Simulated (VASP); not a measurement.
A cell of BN (hex) near equilibrium:

```xyz
4
Lattice="1.2564 -2.1762 0.0000 1.2564 2.1762 0.0000 0.0000 0.0000 7.6483" Properties=species:S:1:pos:R:3 pbc="T T T"
B      1.2564     0.7254     1.9121
B      1.2564    -0.7254     5.7362
N      1.2564    -0.7254     1.9121
N      1.2564     0.7254     5.7362
```

These are PBE GGA, VASP's PBE PAW potentials (set 64) (plane waves; VASP) values and carry that method's errors.

Without a dispersion term in the relaxation, distances and binding between the weakly bound layers, chains or molecules are unreliable, and so is what depends on them.

```tsv
run	ΔE (meV/atom)	σxx	σyy	σzz	largest shear component, with its sign (GPa)
as it is	0.0	-0.29	-0.29	0.19	0.00
after one change	2.9	1.19	7.88	0.27	0.00
```
Stress is in GPa, positive when the cell is compressed.

### Question
What was changed between the two runs?
(A) biaxial strain of -3.0 % in the xy plane
(B) uniaxial strain of -1.5 % along y
(C) uniaxial strain of +1.5 % along z
(D) biaxial strain of -1.0 % in the yz plane

### Answer
D, biaxial strain of -1.0 % in the yz plane

The compound is BN in the hex structure.
